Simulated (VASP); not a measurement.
Computed with PBE GGA with D3 dispersion (Becke-Johnson damping), VASP's PBE PAW potentials (set 64) (plane waves; VASP).

VASP ran on this input.

File POSCAR:
```
Cs
3.0233570
 -0.9999999870   0.9999999870   0.9999999870
  0.9999999870  -0.9999999870   0.9999999870
  0.9999999870   0.9999999870  -0.9999999870
Cs
1
Direct
  0.0000000000   0.0000000000   0.0000000000
```

INCAR:
```
! general
SYSTEM  = Cs
PREC    = Accurate
ENCUT   = 520
LREAL   = .FALSE.
LASPH   = .TRUE.

! electronic loop
EDIFF   = 1E-7
NELM    = 100
ALGO    = Normal
LMAXMIX = 4

! smearing
ISMEAR  = 1
SIGMA   = 0.1

! functional
GGA     = PE
IVDW    = 12

! ions
ISIF    = 2

! output
LWAVE   = .FALSE.
LCHARG  = .FALSE.
```

File KPOINTS:
```
Automatic mesh
0
Gamma
9 9 9
0 0 0
```

POTCAR, in this order: Cs_sv (PBE.64 set). Program: vasp_std.

The resulting files:

**OUTCAR**
```
 ion  position               nearest neighbor table
   1  0.000  0.000  0.000-
  LATTYP: Found a body centered cubic cell.
 ALAT       =     6.0467139216
 Subroutine PRICEL returns:
 Original cell was already a primitive cell.
 Subroutine GETGRP returns: Found 48 space group operations
The static configuration has the point symmetry O_h .
The dynamic configuration has the point symmetry O_h .
 Subroutine INISYM returns: Found 48 space group operations
 Subroutine IBZKPT returns following result:
 Found     35 irreducible k-points:

 Following reciprocal coordinates:
            Coordinates               Weight
  0.000000  0.000000  0.000000      1.000000
  0.111111  0.000000  0.000000     12.000000
  0.222222  0.000000  0.000000     12.000000
  0.333333  0.000000  0.000000     12.000000
  0.444444  0.000000  0.000000     12.000000
  0.111111  0.111111  0.000000     24.000000
  0.222222  0.111111 -0.000000     48.000000
  0.333333  0.111111  0.000000     48.000000
  0.444444  0.111111 -0.000000     24.000000
  0.222222  0.222222  0.000000     24.000000
...
```

OSZICAR:
```
       N       E                     dE             d eps       ncg     rms          rms(c)
DAV:   1     0.549983293060E+02    0.54998E+02   -0.29755E+03   560   0.791E+02
DAV:   2     0.417747477474E+01   -0.50821E+02   -0.49992E+02   744   0.125E+02
DAV:   3    -0.784401148803E+00   -0.49619E+01   -0.49617E+01   568   0.469E+01
DAV:   4    -0.848931884809E+00   -0.64531E-01   -0.64529E-01  1016   0.668E+00
DAV:   5    -0.848992873266E+00   -0.60988E-04   -0.60988E-04   688   0.127E-01    0.133E-01
DAV:   6    -0.849276444202E+00   -0.28357E-03   -0.15970E-03   992   0.233E-01    0.902E-02
DAV:   7    -0.850080781389E+00   -0.80434E-03   -0.36708E-03   744   0.367E-01    0.383E-02
DAV:   8    -0.850193403876E+00   -0.11262E-03   -0.14258E-04   832   0.961E-02    0.438E-03
DAV:   9    -0.850195147002E+00   -0.17431E-05   -0.32755E-06   928   0.113E-02    0.286E-03
DAV:  10    -0.850194487584E+00    0.65942E-06   -0.81637E-07   784   0.559E-03    0.468E-04
DAV:  11    -0.850194628574E+00   -0.14099E-06   -0.19927E-08   712   0.106E-03    0.145E-04
DAV:  12    -0.850194675538E+00   -0.46964E-07   -0.68605E-09   560   0.468E-04
   1 F= -.94260837E+00 E0= -.94222517E+00  d E =-.114960E-02
```

File OUTCAR:
```
------------------------ aborting loop because EDIFF is reached ----------------------------------------
 Edisp (eV)   -0.09241
  FORCE on cell =-STRESS in cart. coord.  units (eV):
  Direction    XX          YY          ZZ          XY          YZ          ZX
  --------------------------------------------------------------------------------------
  Total      -0.00907    -0.00907    -0.00907    -0.00000     0.00000     0.00000
  in kB      -0.13148    -0.13148    -0.13148    -0.00000     0.00000     0.00000
  external pressure =       -0.13 kB  Pullay stress =        0.00 kB
  volume of cell :      110.54
      direct lattice vectors                 reciprocal lattice vectors
    -3.023356961  3.023356961  3.023356961     0.000000000  0.165379082  0.165379082
     3.023356961 -3.023356961  3.023356961     0.165379082  0.000000000  0.165379082
     3.023356961  3.023356961 -3.023356961     0.165379082  0.165379082  0.000000000
 POSITION                                       TOTAL-FORCE (eV/Angst)
 -----------------------------------------------------------------------------------
      0.00000      0.00000      0.00000        -0.000000      0.000000      0.000000
 -----------------------------------------------------------------------------------
    total drift:                               -0.000000      0.000000      0.000000
  FREE ENERGIE OF THE ION-ELECTRON SYSTEM (eV)
  ---------------------------------------------------
  free  energy   TOTEN  =        -0.9426083713 eV

  energy  without entropy=       -0.9414587670  energy(sigma->0) =       -0.94222517
```
(Selected blocks of OUTCAR.)

### OUTCAR
```
 val. band max:        0.5492563502   @ k =  -0.3333   0.4444   0.1111

 cond. band min:       0.6045233667   @ k =  -0.4444   0.4444   0.1111


 Fermi energy:         0.5598569960

 k-point     1 :       0.0000    0.0000    0.0000
  band No.  band energies     occupation
      1     -23.2833      2.00000
      2     -10.0198      2.00000
      3     -10.0198      2.00000
      4     -10.0198      2.00000
      5      -1.1643      2.00000
      6       3.0711      0.00000
      7       3.0711      0.00000
      8       3.0711      0.00000

 k-point     2 :       0.1111    0.0000    0.0000
  band No.  band energies     occupation
      1     -23.2824      2.00000
      2     -10.0389      2.00000
      3     -10.0260      2.00000
      4     -10.0199      2.00000
      5      -1.0228      2.00000
      6       2.9221      0.00000
      7       2.9281      0.00000
      8       3.2139      0.00000

 k-point     3 :       0.2222    0.0000    0.0000
  band No.  band energies     occupation
      1     -23.2800      2.00000
      2     -10.0863      2.00000
      3     -10.0414      2.00000
      4     -10.0200      2.00000
      5      -0.6250      2.00000
      6       2.4348     -0.00000
      7       2.6223      0.00000
      8       3.6340      0.00000

 k-point     4 :       0.3333    0.0000    0.0000
  band No.  band energies     occupation
      1     -23.2772      2.00000
      2     -10.1387      2.00000
      3     -10.0588      2.00000
      4     -10.0201      2.00000
      5      -0.0586      2.00000
      6       1.9146     -0.00000
      7       2.3582     -0.00000
      8       3.8938      0.00000

 k-point     5 :       0.4444    0.0000    0.0000
  band No.  band energies     occupation
      1     -23.2755      2.00000
      2     -10.1721      2.00000
      3     -10.0700      2.00000
      4     -10.0202      2.00000
      5       0.4722      2.01419
      6       1.5397     -0.00000
      7       2.2126     -0.00000
...
```

Unless said otherwise, spin-orbit coupling is left out, though it shifts the bands of the heavy elements here.

The crystal is Cs in the bcc structure, a metal: the space between the printed valence and conduction band edges comes from the finite k-mesh and is no band gap. It was relaxed first.
